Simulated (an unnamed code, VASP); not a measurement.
## Cross-check of Nb (Nb(110) film of 5 layers) between VASP and the unnamed code

Aim: how closely do two programs agree when they are given the same cell, functional and k mesh? Of the first pair: The structure shown is the end of the unnamed-code relaxation below.

Program: the unnamed code. Level of theory: plane waves, with VASP 6.6.1 beside it; PBE. Results are calculated unless marked as measured.

**1. The starting structure**

The cell holds 5 atoms: 5 Nb. Its edges and angles: a = 2.771 Å, b = 2.771 Å, c = 42.468 Å, α = 90.0°, β = 90.0°, γ = 71.7°. It derives from Nb. Vacuum lies along c. The height across the vacuum is the one that the program set for its solve, not the one typed.

**2. The unnamed code: relaxation, PBE**

The unnamed code runs on its PAW soft_1 files.

This run makes the geometry at which the two programs are then compared.

Contents of input.yaml:

```yaml
crystal:
  lattice:
    - [1.65, 2.33345, 0.0]
    - [-1.65, 2.33345, 0.0]
    - [0.0, 0.0, 20.33381]
  atoms:
    - { symbol: Nb, position: [0.0, 0.0, 0.27048547] }
    - { symbol: Nb, position: [0.5, 0.5, 0.38524273] }
    - { symbol: Nb, position: [0.0, 0.0, 0.5] }
    - { symbol: Nb, position: [0.5, 0.5, 0.61475727] }
    - { symbol: Nb, position: [0.0, 0.0, 0.72951453] }
  periodic: [true, true, false]
kpoints:
  mp_grid: { grid: [10, 10, 1] }
hamiltonian:
  xc: pbe
  pseudopotentials: { kind: paw, paw: { folder: soft_1 } }
scf:
  occupations: { method: gaussian, width: 0.1 }
output:
  forces: true
  stress: true
  eigenvalues: true
  write_density: true
  write_potential: true
  elf: true
  volumetric_format: npy
relax:
  adjacent_minimum: "off"
  f_tol: 0.005
  max_steps: 80
  cell: { stress_2d_tol: 0.02 }
```

Started as:

```console
> dft run input.yaml --threads 8 --pin off --max-ram 20480MiB --backend cpu --events-out ev --progress --plain --runs-dir out
```

Numbers of over 12 decimals in the logs are rounded to 6 here.

Output:

```text
Warning: crystal.periodic: the lattice vector that does not repeat stood 0.000° off the slab's normal, 20.334 Å along it as the deck builds it. The run solves the slab on a vector along the normal, 42.468 Å long, with every atom where it was (on the deck's vector they left 11.00 Å outside them, and the widest stretch free of ions among them is 2.33 Å). A fractional position that the run reports is one of the run's ce [...]
crystal.periodic: the lattice vector that does not repeat stood 0.000° off the slab's normal, 20.334 Å along it as the deck builds it. The run solves the slab on a vector along the normal, 42.468 Å long, with every atom where it was (on the deck's vector they left 11.00 Å outside them, and the widest stretch free of ions among them is 2.33 Å). A fractional position that the run reports is one of the run's cell, which [...]
Engine: dft, aarch64-unknown-linux-gnu
Pseudopotentials: kind: paw
Pseudopotential: Nb, paw, valence charge 13, recommended cutoff 420 eV (normal), soft_1/Nb.paw
Functional definition: PBE
  parameter kappa = 0.804
  parameter beta = 0.066725
  exchange = pbe_x(kappa = kappa, mu = beta*pi^2/3)
  correlation = pbe_c(beta = beta)
Crystal: 5 atoms, lattice volume = 327.017 Å³
Basis set: ecut = 420 eV, 6419 PW (Γ), exchange–correlation on 40×40×576 points (8 copies of the dense FFT grid, shifted against one another)
Bands: 39, of which v1, the nominal top of the filled ones, is band 33 counted from 1 (32 counted from 0)
Symmetry: 8 space group operations
Space group: Cmmm (ITA 65), of the structure as read, at distance tolerance 6.9e-5 Å
k-points: 31 of 100
Non-local potential: Nb, projectors of the file, l = 0: 3, l = 1: 2, l = 2: 2, l = 3: 1
PAW form: soft (Blöchl's): semilocal exchange-correlation on the pseudo side does not see the compensation charge
PAW one-centre angular grid: Nb, 590 points (default); XC on 64 Gauss nodes
Initial density: superposition of atomic densities (neutral atoms: chi_scale 0, normalization atom)
Initial wavefunctions: pseudopotential atomic-orbital guess
Functional: x = pbe(κ = 0.804, μ = 0.219515), c = pbe(β = 0.066725)
SCF iter   1: F=—  HF=-22764.203834 eV  |F-HF|=—  |Δ(HF+E_count)|=         —  Δρ=4.91e-2  dr2=8.65e1  ethr=3.10e-3  ⟨swp⟩=12.7  Hψ=8254  notcnv=0
preconditioner: auto → LDOS  [metal: Δε(μ)=0.011 eV  Ē_g=3.821 eV  σ=0.100 eV  W_gap=0.06  n_scr=28 (ndim 8)  ℏωp=10.3 eV  f_vac=0.668  D(μ)=4.34/eV (n_scr^D=20)  β→1.0]
SCF iter   2: F=—  HF=-22761.475635 eV  |F-HF|=—  |Δ(HF+E_count)|=    2.73e0  Δρ=3.21e-2  dr2=5.33e1  ethr=3.10e-3  ⟨swp⟩=7.2  Hψ=3931  notcnv=0  defer=41
[...]
SCF iter   5: F=—  HF=-22759.629385 eV  |F-HF|=—  |Δ(HF+E_count)|=   8.39e-6  Δρ=8.41e-6  dr2=3.23e-7  ethr=5.84e-9  ⟨swp⟩=3.8  Hψ=2752  notcnv=0
SCF iter   6: F=—  HF=-22759.629385 eV  |F-HF|=—  |Δ(HF+E_count)|=   1.35e-7  Δρ=2.10e-6  dr2=2.42e-8  ethr=4.97e-10  ⟨swp⟩=3.4  Hψ=2699  notcnv=0
SCF iter   7: F=—  HF=-22759.629385 eV  |F-HF|=—  |Δ(HF+E_count)|=   2.06e-8  Δρ=6.50e-7  dr2=2.85e-9  ethr=3.73e-11  ⟨swp⟩=3.8  Hψ=2712  notcnv=0
SCF iter   8: F=—  HF=-22759.629385 eV  |F-HF|=—  |Δ(HF+E_count)|=   7.19e-9  Δρ=2.46e-7  dr2=4.83e-10  ethr=4.39e-12  ⟨swp⟩=3.7  Hψ=2682  notcnv=0
SCF iter   9: F=—  HF=-22759.629385 eV  |F-HF|=—  |Δ(HF+E_count)|=   2.98e-9  Δρ=6.81e-8  dr2=2.85e-11  ethr=1.00e-12  ⟨swp⟩=3.8  Hψ=2692  notcnv=0
SCF iter  10: F=-22759.629385 eV  HF=-22759.629385 eV  |F-HF|=1.78e-10  |Δ(HF+E_count)|=   1.21e-9  Δρ=1.97e-8  dr2=1.13e-12  ethr=1.00e-12  ⟨swp⟩=14.5  Hψ=9997  notcnv=0
SCF 9 converged in 10 iterations: F = -22759.629385 eV  dr2 = 1.13e-12
relax step   9: F+E_penalty+E_count = -22759.62938504 eV  Δ(F+E_penalty+E_count) = -1.361e-4 eV  max|allowed force component| = 5.454e-4 eV/Å  Δτ_max = 0.0089 Å  P = +0.036 N/m  Ω = 309.590 Å³  energy of the carried Pulay correction = +6.395e-4 eV  fix = [c, alpha, beta]  reactions: c +0.000 N/m  (10 SCF iters, accepted)
[...]
relax step  10: F+E_penalty+E_count = -22759.62938425 eV  Δ(F+E_penalty+E_count) = +7.944e-7 eV  max|allowed force component| = 5.545e-5 eV/Å  Δτ_max = 0.0008 Å  P = -0.006 N/m  Ω = 309.675 Å³  energy of the carried Pulay correction = +6.363e-4 eV  fix = [c, alpha, beta]  reactions: c -0.000 N/m  (5 SCF iters, dr2 threshold 1.38e-9 eV, accepted)
[...]
relax step  11: F+E_penalty+E_count = -22759.62880983 eV  Δ(F+E_penalty+E_count) = +5.744e-4 eV  max|allowed force component| = 6.410e-5 eV/Å  Δτ_max = 0.0000 Å  P = -0.009 N/m  Ω = 309.675 Å³  fix = [c, alpha, beta]  reactions: c -0.000 N/m  stress off target by 1.19e-2 N/m on what of the cell is left free  SCF on the basis re-selected at this cell (its energy is not comparable with the rows above)  (7 SCF iters)
basis re-selected at this cell: Δ(F+E_penalty+E_count) = +5.744e-4 eV, ΔP = -0.003 N/m vs the last step (what re-selecting the basis moved, of the pressure what is left beyond the Pulay correction that the steps carried, after the strain that the cell walked since its last selection, with what the two solves' SCF thresholds leave and, on support functions, any second-order correction that the steps lacked; it is no m [...]
SCF converged after 7 iterations
Free energy (F): -22759.628810 eV
Harris-Foulkes:  -22759.628810 eV  (|F-HF|=2.33e-10)
Internal energy: -22759.587604 eV  (E = F + TS)
E sigma→0 (E₀):  -22759.608207 eV
Entropy (-TS):   -0.041206 eV (-8.241 meV/atom)
Fermi energy:    -4.589642 eV
--- Per-component energies (eV) ---
  E_band       = -1796.552084
  E_kinetic    = 1866.513350
  E_local      = -351302.233150  (includes V_loc(G=0)·N_el)
  E_nonlocal   = 477.692936
  E_hartree    = 174376.661161
  E_xc         = -827.421264
  E_vxc        = -1001.622322  (∫ρ·V_xc dr)
  E_paw        = -15411.940961  (= ΣΔE_a)
  E_vpaw       = -590.225521  (= ΣTr[D̂ρ^β])
  E_aug_tail   = 0.000222  (compensation charges beyond the density's cutoff)
  E_ewald      = 168061.140102
  E_smearing   = -0.041206  (= −TS)
  E_closure    = 0.000000  (closes the sum)
  Σ components = -22759.628810   (vs F -22759.628810, Δ=0.00e0)
--- Forces (eV/Å), atoms counted from 1 ---
  atom   1  Nb     0.00000000     0.00000000    -0.00002306
  atom   2  Nb     0.00000000     0.00000000    -0.00006410
  atom   3  Nb     0.00000000    -0.00000000     0.00000000
  atom   4  Nb    -0.00000000    -0.00000000     0.00006410
  atom   5  Nb    -0.00000000    -0.00000000     0.00002306
  max |Σ_I F_I| component: 1.97e-31 eV/Å
--- 2D stress c σ (N/m, compression-positive) ---
       -0.005650      -0.000000      -0.000000
       -0.000000      -0.011932       0.000000
       -0.000000       0.000000      -0.000000
  P = ½ c Tr σ = -0.0088 N/m
--- Band table (eV; the first three rows and the last of 31) ---
  k-point 0: bands = [... 29 lower, -5.2836, -5.0591, -4.9471, -4.8530, -4.7218, -3.9418, -3.4273, -3.2305, ... 2 higher]
  k-point 1: bands = [... 29 lower, -5.2560, -5.1351, -4.9496, -4.9442, -4.5001, -4.3012, -3.7586, -3.4834, ... 2 higher]
  k-point 2: bands = [... 29 lower, -5.3791, -5.3604, -5.1736, -4.9431, -4.8291, -4.6753, -3.6167, -3.3615, ... 2 higher]
  k-point 30: bands = [... 29 lower, -5.1185, -4.6827, -3.7372, -2.8197, -2.7431, -2.7066, -2.1130, -1.9770, ... 2 higher]
--- Relaxed structure (10 steps of the walk, 8 accepted, 1 SCFs on fresh bases) ---
  F+E_penalty+E_count = -22759.62880983 eV   max|allowed force component| = 6.410e-5 eV/Å   (the final SCF, on the basis selected at the relaxed cell)
  cell:  # Å, volume = 309.6754 Å³
    - [1.623416, 2.245892, 0]
    - [-1.623416, 2.245892, 0]
    - [0, 0, 42.467619]
  atoms:
    - { symbol: Nb, position: [2.5542145971982404e-18, -2.554214597198238e-18, 0.125935] }
    - { symbol: Nb, position: [0.500000, 0.500000, 0.181767] }
    - { symbol: Nb, position: [0, 0, 0.239404] }
    - { symbol: Nb, position: [0.500000, 0.500000, 0.297041] }
    - { symbol: Nb, position: [-2.5542145971982393e-18, 2.5542145971982377e-18, 0.352872] }
```

It took 52 s on 8 threads of Arm Neoverse V2, shared host; peak memory 1.1 GiB.

The column dr2 measures how far the density is from self-consistency, as an energy; F and HF (Harris–Foulkes) agree once it is small.

**3. VASP: single point, PBE, relaxed cell, pair 1**

The same cell, functional, mesh and smearing now go to VASP, with its own data sets.

Lines of VASP's logs that name or quote its potential files are left out.

Contents of INCAR:

```
SYSTEM = Nb
PREC = Accurate
ENCUT = 400
EDIFF = 1E-06
NELM = 120
ISMEAR = 0
SIGMA = 0.1
LREAL = .FALSE.
ALGO = Normal
GGA = PE
NBANDS = 40
LASPH = .TRUE.
LORBIT = 11
LWAVE = .FALSE.
LCHARG = .FALSE.
ISIF = 2
LDIPOL = .TRUE.
IDIPOL = 3
DIPOL = 0.5 0.5 0.239
LVHAR = .TRUE.
GGA_COMPAT = .FALSE.
NELMDL = -8
KPAR = 2
```

Contents of POSCAR:

```
Nb
1.0
    1.6234159135      2.2458923755      0.0000000000
   -1.6234159135      2.2458923755      0.0000000000
    0.0000000000      0.0000000000     42.4676193810
Nb
5
Direct
    0.0000000000      0.0000000000      0.1259349717
    0.5000000000      0.5000000000      0.1817667772
    0.0000000000      0.0000000000      0.2394036951
    0.5000000000      0.5000000000      0.2970406129
    0.0000000000      0.0000000000      0.3528724184
```

Contents of KPOINTS:

```
Automatic mesh
0
Gamma
10 10 1
0 0 0
```

Potentials, in the order of the species: Nb_sv (PBE family, release 64).

Started as:

```console
> mpirun -np 2 vasp_std
```

Output:

```text
[banner, memory and clock lines left out]
running    2 mpi-ranks, on    1 nodes
 distrk:  each k-point on    1 cores,    2 groups
 distr:  one band on    1 cores,    1 groups

 POSCAR found type information on POSCAR Nb
 POSCAR found :  1 types and       5 ions
 LDA part: xc-table for (Slater+PW92), standard interpolation
 POSCAR, INCAR and KPOINTS ok, starting setup
 FFT: planning ... GRIDC
 FFT: planning ... GRID_SOFT
 FFT: planning ... GRID
 WAVECAR not read
 entering main loop
       N       E                     dE             d eps       ncg     rms          rms(c)
DAV:   1     0.547355733470E+03    0.54736E+03   -0.33828E+04  3624   0.118E+03
DAV:   2     0.904368996918E+01   -0.53831E+03   -0.52616E+03  3128   0.456E+02
DAV:   3    -0.466860963636E+02   -0.55730E+02   -0.53981E+02  3848   0.927E+01
DAV:   4    -0.528658538225E+02   -0.61798E+01   -0.60893E+01  4360   0.329E+01
DAV:   5    -0.532949587782E+02   -0.42910E+00   -0.42561E+00  3944   0.700E+00
DAV:   6    -0.533137961301E+02   -0.18837E-01   -0.18662E-01  4264   0.140E+00
DAV:   7    -0.533153473683E+02   -0.15512E-02   -0.15347E-02  3592   0.269E-01
DAV:   8    -0.533155287403E+02   -0.18137E-03   -0.18055E-03  3896   0.844E-02    0.173E+01
DAV:   9    -0.721714059904E+02   -0.18856E+02   -0.10233E+02  4040   0.506E+01    0.216E+01
DAV:  10    -0.543467987948E+02    0.17825E+02   -0.15271E+02  3944   0.403E+01    0.102E+01
DAV:  11    -0.493651813328E+02    0.49816E+01   -0.29106E+01  4096   0.210E+01    0.446E+00
DAV:  12    -0.492052297610E+02    0.15995E+00   -0.34049E+00  4040   0.666E+00    0.283E+00
DAV:  13    -0.491974596802E+02    0.77701E-02   -0.17659E-01  3888   0.206E+00    0.245E+00
DAV:  14    -0.491721992161E+02    0.25260E-01   -0.41850E-01  3840   0.471E+00    0.128E+00
[...]
DAV:  25    -0.491277888642E+02   -0.52151E-04   -0.36616E-06  2304   0.110E-02    0.312E-03
DAV:  26    -0.491278036711E+02   -0.14807E-04   -0.85668E-07  2080   0.654E-03    0.184E-03
DAV:  27    -0.491278223295E+02   -0.18658E-04   -0.62516E-07  2024   0.390E-03    0.163E-03
DAV:  28    -0.491278372109E+02   -0.14881E-04   -0.72607E-07  2064   0.398E-03    0.884E-04
DAV:  29    -0.491278412308E+02   -0.40199E-05   -0.14558E-07  1920   0.205E-03    0.296E-04
DAV:  30    -0.491278447742E+02   -0.35434E-05   -0.13693E-07  1928   0.190E-03    0.432E-04
DAV:  31    -0.491278460720E+02   -0.12979E-05   -0.57270E-08  1888   0.143E-03    0.252E-04
DAV:  32    -0.491278464561E+02   -0.38405E-06   -0.30962E-08  1848   0.963E-04
   1 F= -.49127846E+02 E0= -.49107401E+02  d E =-.408918E-01
```

From OUTCAR (step 3):

```text
ion  position               nearest neighbor table
   1  0.000  0.000  0.126-   2 2.87   2 2.87
   2  0.500  0.500  0.182-   1 2.87   1 2.87   3 2.94   3 2.94
   3  0.000  0.000  0.239-   4 2.94   4 2.94   2 2.94   2 2.94
   4  0.500  0.500  0.297-   5 2.87   5 2.87   3 2.94   3 2.94
   5  0.000  0.000  0.353-   4 2.87   4 2.87

  LATTYP: Found a base centered orthorhombic cell.
 ALAT       =     3.2468318270
 B/A-ratio  =     1.3834362204
 C/A-ratio  =    13.0797102048

 Subroutine GETGRP returns: Found  8 space group operations
 (whereof  4 operations were pure point group operations)

The static configuration has the point symmetry C_2v.
 The point group associated with its full space group is D_2h.

 Found     31 irreducible k-points:

   k-points           NKPTS =     31   k-points in BZ     NKDIM =     31   number of bands    NBANDS=     40

   dimension x,y,z NGX =    18 NGY =   18 NGZ =  280
   dimension x,y,z NGXF=    36 NGYF=   36 NGZF=  560

   ENCUT  =  400.0 eV  29.40 Ry    5.42 a.u.   4.52  4.52 69.25*2*pi/ulx,y,z

   NELECT =      65.0000    total number of electrons

 k-points in reciprocal lattice and weights: Automatic mesh
   0.00000000  0.00000000  0.00000000       0.010
   0.10000000 -0.00000000  0.00000000       0.040
   0.20000000 -0.00000000  0.00000000       0.040
   0.30000000  0.00000000  0.00000000       0.040
   0.40000000  0.00000000  0.00000000       0.040
   0.50000000  0.00000000  0.00000000       0.020
   0.10000000  0.10000000  0.00000000       0.020
   0.20000000  0.10000000  0.00000000       0.040
   0.30000000  0.10000000  0.00000000       0.040
[...]
-0.40000000  0.40000000  0.00000000       0.020
   0.50000000  0.50000000  0.00000000       0.010

 dipolmoment           0.000000      0.000000     -0.000007 electrons x Angstroem

 average (electrostatic) potential at core
       1 -88.1348       2 -87.8800       3 -87.8766       4 -87.8800       5 -88.1348

 E-fermi :   0.0887

 k-point     1 :       0.0000    0.0000    0.0000
  band No.  band energies     occupation
    ...
     30      -0.6054      2.00000
     31      -0.3807      2.00000
     32      -0.2636      2.00000
     33      -0.1757      1.99982
     34      -0.0401      1.93155
     35       0.7322      0.00000
     36       1.2546      0.00000
     37       1.4413      0.00000
     38       1.8471      0.00000
     39       3.0677      0.00000
    ...

 k-point     2 :       0.1000   -0.0000    0.0000
  band No.  band energies     occupation
    ...
     29      -0.7066      2.00000
     30      -0.5735      2.00000
     31      -0.4586      2.00000
     32      -0.2668      2.00000
     33      -0.2635      2.00000
     34       0.1815      0.18938
     35       0.3735      0.00006
     36       0.9148      0.00000
     37       1.1979      0.00000
     38       1.9629      0.00000
    ...

 k-point     3 :       0.2000   -0.0000    0.0000
  band No.  band energies     occupation
    ...
     31      -0.6800      2.00000
     32      -0.4915      2.00000
     33      -0.2663      2.00000
     34      -0.1506      1.99929
     35       0.0021      1.77911
     36       1.0632      0.00000
     37       1.3180      0.00000
     38       2.3713      0.00000
     39       2.7835      0.00000
     40       2.8146      0.00000

  Total       -0.5172456     -0.4935583     -0.5317262      0.0000000      0.0000000      0.0000000
  in kB       -2.6760900     -2.5535386     -2.7510088      0.0000000      0.0000000      0.0000000
  external PRESSURE =      -2.6602125 kB  Pullay stress =       0.0000000 kB

  energy-cutoff  :      400.00
  volume of cell :      309.68
      direct lattice vectors                 reciprocal lattice vectors
     1.623415913  2.245892375  0.000000000     0.307992546  0.222628656  0.000000000
    -1.623415913  2.245892375  0.000000000    -0.307992546  0.222628656  0.000000000
     0.000000000  0.000000000 42.467619381     0.000000000  0.000000000  0.023547352

 POSITION                                       TOTAL-FORCE (eV/Angst)
 -----------------------------------------------------------------------------------
      0.00000      0.00000      5.34816         0.000000     -0.000000      0.006835
      0.00000      2.24589      7.71920         0.000000      0.000000      0.001567
      0.00000      0.00000     10.16691         0.000000      0.000000      0.000000
      0.00000      2.24589     12.61461         0.000000      0.000000     -0.001567
      0.00000      0.00000     14.98565         0.000000     -0.000000     -0.006835
 -----------------------------------------------------------------------------------
    total drift:                                0.000000      0.000000     -0.000308

  FREE ENERGIE OF THE ION-ELECTRON SYSTEM (eV)
  ---------------------------------------------------
  free  energy   TOTEN  =       -49.1278464561 eV

  energy  without entropy=      -49.0869546105  energy(sigma->0) =      -49.10740053

 vacuum level on the upper side and lower side of the slab         4.684         4.684

 total charge
# of ion       s       p       d       tot
------------------------------------------
    1        2.221   5.955   2.588  10.764
    2        2.222   6.006   2.537  10.766
    3        2.220   6.001   2.536  10.757
    4        2.222   6.006   2.537  10.766
    5        2.221   5.955   2.588  10.764
--------------------------------------------------
tot         11.106  29.924  12.786  53.815

[... 3 further parts left out ...]
```

The run ends at a pressure of -0.27 GPa, with forces up to 0.0068 eV/Å.

**4. Differences**

Known differences besides the potentials themselves: the unnamed code cuts the interaction across the vacuum, VASP repeats the sheet with a dipole correction (LDIPOL); the cutoff is 420 eV in the unnamed code and 400 eV in VASP. Total energies have different zeros and are not compared.

The largest component of a force difference here is 7 meV/Å. Where the cell holds vacuum, a pressure given here is an average over it and none of the material.

**5. The unnamed code: relaxation, PBE**

The two programs are compared at the cell with which this relaxation starts, whose forces are those of its first step.

The structure compared here is the start of the unnamed-code relaxation; VASP solves that cell, so the two are compared at the walk's first step.

Contents of input.yaml:

```yaml
crystal:
  lattice:
    - [1.6234159135, 2.2458923755, 0.0]
    - [-1.6234159135, 2.2458923755, 0.0]
    - [0.0, 0.0, 42.467619381]
  atoms:
    - { symbol: Nb, position: [0.0, 0.0, 0.1259349717] }
    - { symbol: Nb, position: [0.5, 0.5, 0.1817667772] }
    - { symbol: Nb, position: [0.0, 0.0, 0.2394036951] }
    - { symbol: Nb, position: [0.5, 0.5, 0.2970406129] }
    - { symbol: Nb, position: [0.0, 0.0, 0.3528724184] }
  periodic: [true, true, false]
kpoints:
  mp_grid: { grid: [12, 12, 1] }
hamiltonian:
  xc: pbe
  pseudopotentials: { kind: paw, paw: { folder: soft_1 } }
scf:
  occupations: { method: methfessel_paxton, width: 0.2 }
output:
  forces: true
  stress: true
  eigenvalues: true
relax:
  adjacent_minimum: "off"
  f_tol: 0.001
  max_steps: 60
  cell: { stress_2d_tol: 0.002 }
```

Started as:

```console
> dft run input.yaml --threads 8 --pin off --max-ram 20480MiB --backend cpu --events-out ev --progress --plain --runs-dir out
```

Output:

```text
[...]
Crystal: 5 atoms, lattice volume = 309.675 Å³
Basis set: ecut = 420 eV, 6107 PW (Γ), exchange–correlation on 40×40×576 points (8 copies of the dense FFT grid, shifted against one another)
Bands: 39, of which v1, the nominal top of the filled ones, is band 33 counted from 1 (32 counted from 0)
Symmetry: 8 space group operations
[...]
k-points: 43 of 144
[...]
--- Relaxed structure (7 steps of the walk, 5 accepted, 1 SCFs on fresh bases) ---
[...]
cell:  # Å, volume = 310.0824 Å³
    - [1.639654, 2.226572, 0.0]
    - [-1.639654, 2.226572, 0.0]
    - [0.0, 0.0, 42.467619381]
  atoms:
    - { symbol: Nb, position: [0, 0, 0.126445] }
    - { symbol: Nb, position: [0.5, 0.5, 0.181990] }
    - { symbol: Nb, position: [0, 0, 0.239404] }
    - { symbol: Nb, position: [0.5, 0.5, 0.296817] }
    - { symbol: Nb, position: [0, 0, 0.352363] }
[key lines of the parts left out:]
SCF converged after 8 iterations
Free energy (F): -22759.668077 eV
Fermi energy:    -4.571030 eV
P = ½ c Tr σ = -0.0000 N/m
```

The job ended after 50 s (8 threads of Arm Neoverse V2, shared host; peak memory 1.2 GiB).

[end of part 1 of 2]

[Lines on the potential files, build, host, timing and source positions are cut from VASP's logs without a mark.]

[Logs are printed without paths, hosts, clocks, repeated set-up lines and the standing remarks that a program may print on its own settings, such as how far it seeks lower states.]

[Hosts, paths, dates, database ids (printed as entryN), source tags and the programs' standing remarks are cut or masked in the printed files.]

[VASP runs that did not converge can be left out without a line of their own.]
